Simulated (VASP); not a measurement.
Method: revPBE GGA, VASP's PBE PAW potentials (set 64) (plane waves; VASP).

VASP ran on this input.

**KPOINTS**
```
Automatic
0
Gamma
7 7 3
```

POSCAR:
```
ZrSe2
1
    1.9574846304    -3.3904630787     0.0000000000
    1.9574846304     3.3904630787     0.0000000000
    0.0000000000     0.0000000000     8.9463796311
Zr Se
1 2
Direct
  0.0000000000   0.0000000000   0.0000000000
  0.3333330000   0.6666670000   0.1796378144
  0.6666670000   0.3333330000   0.8203621856
```

INCAR:
```
ALGO = Normal
EDIFF = 1E-7
EDIFFG = -0.01
ENCUT = 520
GGA = RE
IBRION = 2
ISIF = 4
ISMEAR = 0
LASPH = .TRUE.
LCHARG = .FALSE.
LMAXMIX = 4
LREAL = .FALSE.
LWAVE = .FALSE.
NELM = 100
NSW = 30
PREC = Accurate
SIGMA = 0.05
SYSTEM = ZrSe2
```

POTCAR, in this order: Zr_sv Se (PBE.64 set). Program: vasp_std.

Output

File OSZICAR:
```
...
DAV:  15    -0.186999391767E+02    0.24470E-06   -0.64435E-07  1064   0.385E-03    0.101E-03
DAV:  16    -0.186999393297E+02   -0.15308E-06   -0.73202E-08   560   0.165E-03    0.162E-04
DAV:  17    -0.186999393194E+02    0.10306E-07   -0.72393E-09   472   0.615E-04
   1 F= -.18699939E+02 E0= -.18699939E+02  d E =-.186999E+02
       N       E                     dE             d eps       ncg     rms          rms(c)
DAV:   1    -0.187252298827E+02   -0.25291E-01   -0.16253E+00   640   0.736E+00    0.717E-01
DAV:   2    -0.187262301995E+02   -0.10003E-02   -0.72527E-02   696   0.149E+00    0.281E-01
DAV:   3    -0.187254189631E+02    0.81124E-03   -0.22694E-03   944   0.301E-01    0.183E-01
DAV:   4    -0.187250511533E+02    0.36781E-03   -0.18477E-03   728   0.257E-01    0.411E-02
DAV:   5    -0.187250057494E+02    0.45404E-04   -0.14172E-04   880   0.696E-02    0.219E-02
DAV:   6    -0.187249462973E+02    0.59452E-04   -0.66992E-05   968   0.435E-02    0.106E-02
DAV:   7    -0.187249131759E+02    0.33121E-04   -0.26257E-05   832   0.264E-02    0.413E-03
DAV:   8    -0.187249014301E+02    0.11746E-04   -0.11867E-05   880   0.155E-02    0.307E-03
DAV:   9    -0.187249007549E+02    0.67517E-06   -0.52311E-07   944   0.414E-03    0.144E-03
DAV:  10    -0.187249004826E+02    0.27232E-06   -0.27145E-07   824   0.305E-03    0.239E-04
DAV:  11    -0.187249004949E+02   -0.12361E-07   -0.16100E-08   480   0.685E-04
   2 F= -.18724900E+02 E0= -.18724900E+02  d E =-.249612E-01
       N       E                     dE             d eps       ncg     rms          rms(c)
DAV:   1    -0.187474736168E+02   -0.22573E-01   -0.58363E+00   640   0.140E+01    0.145E+00
DAV:   2    -0.187513811639E+02   -0.39075E-02   -0.26183E-01   680   0.284E+00    0.560E-01
DAV:   3    -0.187484783177E+02    0.29028E-02   -0.81041E-03   944   0.569E-01    0.371E-01
DAV:   4    -0.187470330726E+02    0.14452E-02   -0.72256E-03   712   0.508E-01    0.817E-02
DAV:   5    -0.187468800076E+02    0.15307E-03   -0.52919E-04   864   0.138E-01    0.424E-02
DAV:   6    -0.187466842067E+02    0.19580E-03   -0.25536E-04   920   0.896E-02    0.212E-02
DAV:   7    -0.187465623697E+02    0.12184E-03   -0.98043E-05   872   0.550E-02    0.845E-03
DAV:   8    -0.187465120497E+02    0.50320E-04   -0.49289E-05   904   0.332E-02    0.646E-03
DAV:   9    -0.187465086751E+02    0.33746E-05   -0.24258E-06   928   0.888E-03    0.303E-03
DAV:  10    -0.187465075872E+02    0.10880E-05   -0.11039E-06   912   0.613E-03    0.550E-04
DAV:  11    -0.187465075931E+02   -0.59165E-08   -0.86756E-08   576   0.145E-03
   3 F= -.18746508E+02 E0= -.18746508E+02  d E =-.465683E-01
       N       E                     dE             d eps       ncg     rms          rms(c)
DAV:   1    -0.187467523469E+02   -0.24476E-03   -0.77708E-02   640   0.160E+00    0.155E-01
DAV:   2    -0.187467875822E+02   -0.35235E-04   -0.33447E-03   680   0.323E-01    0.633E-02
DAV:   3    -0.187467493798E+02    0.38202E-04   -0.12412E-04   920   0.683E-02    0.408E-02
DAV:   4    -0.187467341379E+02    0.15242E-04   -0.81209E-05   736   0.541E-02    0.857E-03
DAV:   5    -0.187467314473E+02    0.26906E-05   -0.64101E-06   896   0.147E-02    0.465E-03
DAV:   6    -0.187467276744E+02    0.37729E-05   -0.36100E-06   928   0.947E-03    0.239E-03
DAV:   7    -0.187467259176E+02    0.17568E-05   -0.13199E-06   872   0.568E-03    0.101E-03
DAV:   8    -0.187467250785E+02    0.83907E-06   -0.64363E-07   888   0.351E-03    0.716E-04
DAV:   9    -0.187467250350E+02    0.43513E-07   -0.17970E-08   576   0.821E-04
   4 F= -.18746725E+02 E0= -.18746725E+02  d E =-.467857E-01
       N       E                     dE             d eps       ncg     rms          rms(c)
DAV:   1    -0.188121724577E+02   -0.65447E-01   -0.31109E+00   640   0.134E+01    0.124E+00
DAV:   2    -0.187707339213E+02    0.41439E-01   -0.17328E-01   744   0.263E+00    0.591E-01
DAV:   3    -0.187615440544E+02    0.91899E-02   -0.16605E-02   824   0.851E-01    0.257E-01
DAV:   4    -0.187585715250E+02    0.29725E-02   -0.65590E-03   856   0.522E-01    0.911E-02
DAV:   5    -0.187579019697E+02    0.66956E-03   -0.15569E-03   888   0.195E-01    0.494E-02
DAV:   6    -0.187575545573E+02    0.34741E-03   -0.25988E-04   880   0.968E-02    0.279E-02
DAV:   7    -0.187572690821E+02    0.28548E-03   -0.33250E-04   856   0.109E-01    0.161E-02
DAV:   8    -0.187571945520E+02    0.74530E-04   -0.38038E-05   928   0.362E-02    0.813E-03
DAV:   9    -0.187571720572E+02    0.22495E-04   -0.23052E-05   920   0.236E-02    0.206E-03
DAV:  10    -0.187571715803E+02    0.47686E-06   -0.84222E-07   872   0.490E-03    0.154E-03
DAV:  11    -0.187571713314E+02    0.24895E-06   -0.24568E-07   776   0.278E-03    0.247E-04
DAV:  12    -0.187571713314E+02   -0.12278E-10   -0.84214E-09   424   0.726E-04
   5 F= -.18757171E+02 E0= -.18757171E+02  d E =-.104463E-01
       N       E                     dE             d eps       ncg     rms          rms(c)
DAV:   1    -0.187950359465E+02   -0.37865E-01   -0.19899E+00   640   0.108E+01    0.994E-01
DAV:   2    -0.187684717277E+02    0.26564E-01   -0.11276E-01   768   0.211E+00    0.474E-01
DAV:   3    -0.187627229580E+02    0.57488E-02   -0.10245E-02   824   0.675E-01    0.207E-01
DAV:   4    -0.187608028383E+02    0.19201E-02   -0.42172E-03   856   0.420E-01    0.737E-02
DAV:   5    -0.187602653848E+02    0.53745E-03   -0.10925E-03   888   0.164E-01    0.410E-02
DAV:   6    -0.187600031740E+02    0.26221E-03   -0.17720E-04   904   0.783E-02    0.231E-02
DAV:   7    -0.187597628674E+02    0.24031E-03   -0.23285E-04   856   0.858E-02    0.132E-02
DAV:   8    -0.187597048932E+02    0.57974E-04   -0.25540E-05   928   0.283E-02    0.676E-03
DAV:   9    -0.187596874721E+02    0.17421E-04   -0.16994E-05   912   0.195E-02    0.168E-03
DAV:  10    -0.187596871003E+02    0.37178E-06   -0.61124E-07   856   0.417E-03    0.131E-03
DAV:  11    -0.187596868967E+02    0.20362E-06   -0.18726E-07   736   0.245E-03    0.226E-04
DAV:  12    -0.187596868981E+02   -0.14234E-08   -0.84058E-09   392   0.692E-04
   6 F= -.18759687E+02 E0= -.18759687E+02  d E =-.129619E-01
       N       E                     dE             d eps       ncg     rms          rms(c)
DAV:   1    -0.187597603523E+02   -0.73456E-04   -0.39601E-03   640   0.481E-01    0.438E-02
DAV:   2    -0.187597092230E+02    0.51129E-04   -0.21801E-04   760   0.936E-02    0.211E-02
DAV:   3    -0.187596982092E+02    0.11014E-04   -0.21722E-05   872   0.307E-02    0.906E-03
DAV:   4    -0.187596941906E+02    0.40186E-05   -0.80984E-06   856   0.186E-02    0.330E-03
DAV:   5    -0.187596922212E+02    0.19694E-05   -0.21827E-06   888   0.704E-03    0.175E-03
DAV:   6    -0.187596911393E+02    0.10819E-05   -0.45253E-07   840   0.323E-03    0.104E-03
DAV:   7    -0.187596905305E+02    0.60884E-06   -0.53028E-07   880   0.333E-03    0.600E-04
DAV:   8    -0.187596904289E+02    0.10155E-06   -0.50944E-08   664   0.121E-03    0.297E-04
DAV:   9    -0.187596904036E+02    0.25362E-07   -0.38599E-08   600   0.874E-04
   7 F= -.18759690E+02 E0= -.18759690E+02  d E =-.129654E-01
       N       E                     dE             d eps       ncg     rms          rms(c)
DAV:   1    -0.187597206923E+02   -0.30263E-04   -0.63044E-03   640   0.442E-01    0.439E-02
DAV:   2    -0.187597267118E+02   -0.60194E-05   -0.27137E-04   680   0.899E-02    0.178E-02
DAV:   3    -0.187597237816E+02    0.29301E-05   -0.85370E-06   928   0.180E-02    0.116E-02
DAV:   4    -0.187597221243E+02    0.16573E-05   -0.56399E-06   752   0.143E-02    0.233E-03
DAV:   5    -0.187597218482E+02    0.27617E-06   -0.46639E-07   840   0.404E-03    0.124E-03
DAV:   6    -0.187597215115E+02    0.33663E-06   -0.20738E-07   704   0.245E-03    0.606E-04
DAV:   7    -0.187597213530E+02    0.15858E-06   -0.85920E-08   632   0.154E-03    0.265E-04
DAV:   8    -0.187597213416E+02    0.11333E-07   -0.41016E-08   600   0.867E-04
   8 F= -.18759721E+02 E0= -.18759721E+02  d E =-.309380E-04
```

### OUTCAR
```
------------------------ aborting loop because EDIFF is reached ----------------------------------------
  FORCE on cell =-STRESS in cart. coord.  units (eV):
  Direction    XX          YY          ZZ          XY          YZ          ZX
  --------------------------------------------------------------------------------------
  Total       -0.0074914     -0.0074914     -0.0026504      0.0000000      0.0000000      0.0000000
  in kB       -0.1010736     -0.1010737     -0.0357591      0.0000000      0.0000000      0.0000000
  external PRESSURE =      -0.0793021 kB  Pullay stress =       0.0000000 kB
  volume of cell :      118.75
      direct lattice vectors                 reciprocal lattice vectors
     1.916710208 -3.319839627 -0.000000000     0.260863639 -0.150609685  0.000000000
     1.916710208  3.319839627  0.000000000     0.260863639  0.150609685  0.000000000
    -0.000000000 -0.000000000  9.331063456    -0.000000000 -0.000000000  0.107168921
  FREE ENERGIE OF THE ION-ELECTRON SYSTEM (eV)
  ---------------------------------------------------
  free  energy   TOTEN  =       -18.7597213416 eV

  energy  without entropy=      -18.7597213416  energy(sigma->0) =      -18.75972134

 reached required accuracy - stopping structural energy minimisation
```
(Selected blocks of OUTCAR.)

CONTCAR:
```
ZrSe2
   1.00000000000000
     1.9167102082163074   -3.3198396267596100   -0.0000000000000000
     1.9167102082163074    3.3198396267596100    0.0000000000000000
    -0.0000000000000000   -0.0000000000000000    9.3310634564169170
  Zr              Se
     1     2
Direct
     0.0000000000000000    0.0000000000000000    0.0000000000000000
     0.3333330000000032    0.6666669999999968    0.1694350671332210
     0.6666669999999968    0.3333330000000032    0.8305649328667789
```

OUTCAR:
```
 val. band max:        0.7868987518   @ k =   0.0000   0.0000   0.0000

 cond. band min:       1.4143082289   @ k =   0.0000   0.4286   0.3333


 Fermi energy:         1.0358685932

 k-point     1 :       0.0000    0.0000    0.0000
  band No.  band energies     occupation
      1     -48.7434      2.00000
      2     -26.7601      2.00000
      3     -26.6610      2.00000
      4     -26.6610      2.00000
      5     -11.9720      2.00000
      6     -11.1227      2.00000
      7      -3.0852      2.00000
      8      -1.6514      2.00000
      9      -1.6514      2.00000
     10      -0.1752      2.00000
     11       0.7869      2.00000
     12       0.7869      2.00000
     13       1.9503      0.00000
     14       1.9503      0.00000
     15       2.5328      0.00000
     16       5.0758      0.00000

 k-point     2 :       0.1429   -0.0000    0.0000
  band No.  band energies     occupation
      1     -48.7415      2.00000
      2     -26.7533      2.00000
      3     -26.6909      2.00000
      4     -26.6675      2.00000
      5     -11.8102      2.00000
      6     -11.1176      2.00000
      7      -2.8544      2.00000
      8      -2.0568      2.00000
      9      -1.5655      2.00000
     10      -0.4413      2.00000
     11       0.1524      2.00000
     12       0.2688      2.00000
     13       1.9722      0.00000
     14       2.5285      0.00000
     15       2.8935      0.00000
     16       4.5188      0.00000

 k-point     3 :       0.2857   -0.0000    0.0000
  band No.  band energies     occupation
      1     -48.7372      2.00000
      2     -26.7583      2.00000
      3     -26.7369      2.00000
      4     -26.6820      2.00000
      5     -11.4347      2.00000
      6     -11.0894      2.00000
      7      -2.6608      2.00000
      8      -2.3016      2.00000
      9      -1.7758      2.00000
     10      -1.4730      2.00000
     11      -0.1969      2.00000
     12      -0.0369      2.00000
     13       1.6481      0.00000
...
```

The cell holds a wide vacuum, so values per volume refer to the whole cell.

The cell is a sheet with vacuum, built from a generated structure.
